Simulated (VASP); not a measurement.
All values below come from PBE GGA, VASP's PBE PAW potentials (set 64) (plane waves; VASP 6.6.1).

VASP ran on this input.

INCAR:
```
ALGO = Fast
EDIFF = 1E-5
EDIFFG = -0.03
ENCUT = 400
GGA = PE
IBRION = 2
ISIF = 2
ISMEAR = 0
ISPIN = 2
ISYM = 0
LASPH = T
LCHARG = F
LMAXMIX = 4
LORBIT = 10
LREAL = Auto
LWAVE = F
MAGMOM = 71*0.0423
NELECT = 637.0
NELM = 100
NELMIN = 4
NSW = 60
NUPDOWN = 3
PREC = Normal
SIGMA = 0.05
SYSTEM = Zn35O36
```

### KPOINTS
```
K-points
0
G
1 1 1
0 0 0
```

**POSCAR**
```
Zn35O36
1
    4.9323206922    -8.5430313976     0.0000000000
    4.9323206922     8.5430313976     0.0000000000
    0.0000000000     0.0000000000    10.5847753715
Zn O
35 36
Direct
  0.2222220000   0.1111110000   0.2500000000
  0.1111110000   0.2222220000   0.0000000000
  0.2222220000   0.1111110000   0.7500000000
  0.1111110000   0.2222220000   0.5000000000
  0.2222220000   0.4444440000   0.2500000000
  0.1111110000   0.5555560000   0.0000000000
  0.2222220000   0.4444440000   0.7500000000
  0.1111110000   0.5555560000   0.5000000000
  0.2222220000   0.7777780000   0.2500000000
  0.1111110000   0.8888890000   0.0000000000
  0.2222220000   0.7777780000   0.7500000000
  0.1111110000   0.8888890000   0.5000000000
  0.5555560000   0.1111110000   0.2500000000
  0.4444440000   0.2222220000   0.0000000000
  0.5555560000   0.1111110000   0.7500000000
  0.4444440000   0.2222220000   0.5000000000
  0.5555560000   0.4444440000   0.2500000000
  0.4444440000   0.5555560000   0.0000000000
  0.5555560000   0.4444440000   0.7500000000
  0.5555560000   0.7777780000   0.2500000000
  0.4444440000   0.8888890000   0.0000000000
  0.5555560000   0.7777780000   0.7500000000
  0.4444440000   0.8888890000   0.5000000000
  0.8888890000   0.1111110000   0.2500000000
  0.7777780000   0.2222220000   0.0000000000
  0.8888890000   0.1111110000   0.7500000000
  0.7777780000   0.2222220000   0.5000000000
  0.8888890000   0.4444440000   0.2500000000
  0.7777780000   0.5555560000   0.0000000000
  0.8888890000   0.4444440000   0.7500000000
  0.7777780000   0.5555560000   0.5000000000
  0.8888890000   0.7777780000   0.2500000000
  0.7777780000   0.8888890000   0.0000000000
  0.8888890000   0.7777780000   0.7500000000
  0.7777780000   0.8888890000   0.5000000000
  0.2222220000   0.1111110000   0.4410000000
  0.1111110000   0.2222220000   0.1910000000
  0.2222220000   0.1111110000   0.9410000000
  0.1111110000   0.2222220000   0.6910000000
  0.2230370000   0.4445880000   0.4365480000
  0.1111110000   0.5555560000   0.1910000000
  0.2222220000   0.4444440000   0.9410000000
  0.1111110000   0.5555560000   0.6910000000
  0.2222220000   0.7777780000   0.4410000000
  0.1111110000   0.8888890000   0.1910000000
  0.2222220000   0.7777780000   0.9410000000
  0.1111110000   0.8888890000   0.6910000000
  0.5555560000   0.1111110000   0.4410000000
  0.4444440000   0.2222220000   0.1910000000
  0.5555560000   0.1111110000   0.9410000000
  0.4444440000   0.2222220000   0.6910000000
  0.5520270000   0.4441260000   0.4382520000
  0.4444440000   0.5555560000   0.1910000000
  0.5555560000   0.4444440000   0.9410000000
  0.4435870000   0.5494460000   0.6902590000
  0.5516210000   0.7788250000   0.4364690000
  0.4444440000   0.8888890000   0.1910000000
  0.5555560000   0.7777780000   0.9410000000
  0.4444440000   0.8888890000   0.6910000000
  0.8888890000   0.1111110000   0.4410000000
  0.7777780000   0.2222220000   0.1910000000
  0.8888890000   0.1111110000   0.9410000000
  0.7777780000   0.2222220000   0.6910000000
  0.8888890000   0.4444440000   0.4410000000
  0.7777780000   0.5555560000   0.1910000000
  0.8888890000   0.4444440000   0.9410000000
  0.7777780000   0.5555560000   0.6910000000
  0.8888890000   0.7777780000   0.4410000000
  0.7777780000   0.8888890000   0.1910000000
  0.8888890000   0.7777780000   0.9410000000
  0.7777780000   0.8888890000   0.6910000000
```

POTCAR, in this order: Zn O (PBE.64 set). Program: vasp_gam.

NUPDOWN holds the cell moment at 3 μB. This is an excited high-spin state, not the ground state: the highest filled spin-up level (1.52 eV) lies above the lowest empty spin-down level (0.83 eV). The cell is charged, with a uniform compensating background. The supercell is sampled at Γ alone, which is coarse: total energies, pressure and levels can be off, energies of defects by several tenths of an eV.

Q: What does the run give for the energy per atom (σ→0)?

A: 
```json
{
 "energy per atom (σ→0)": "-4400 meV/atom"
}
```

### OSZICAR
```
...
       N       E                     dE             d eps       ncg     rms          rms(c)
DAV:   1    -0.312381706437E+03    0.26978E-02   -0.16480E+00  1584   0.227E+00    0.206E-01
RMM:   2    -0.312384342002E+03   -0.26356E-02   -0.28007E-02  1536   0.308E-01    0.152E-01
RMM:   3    -0.312384609648E+03   -0.26765E-03   -0.38765E-03  1538   0.113E-01    0.126E-01
RMM:   4    -0.312384595185E+03    0.14463E-04   -0.42001E-04  1545   0.414E-02    0.586E-02
RMM:   5    -0.312384574933E+03    0.20252E-04   -0.12196E-04  1347   0.204E-02    0.487E-02
RMM:   6    -0.312384565937E+03    0.89960E-05   -0.45287E-05  1105   0.119E-02
  18 F= -.31238457E+03 E0= -.31237684E+03  d E =-.855610E-03  mag=     3.0000
```

The cell is a supercell with a defect, built from ZnO (wurtzite): vac_Zn, charge -1.
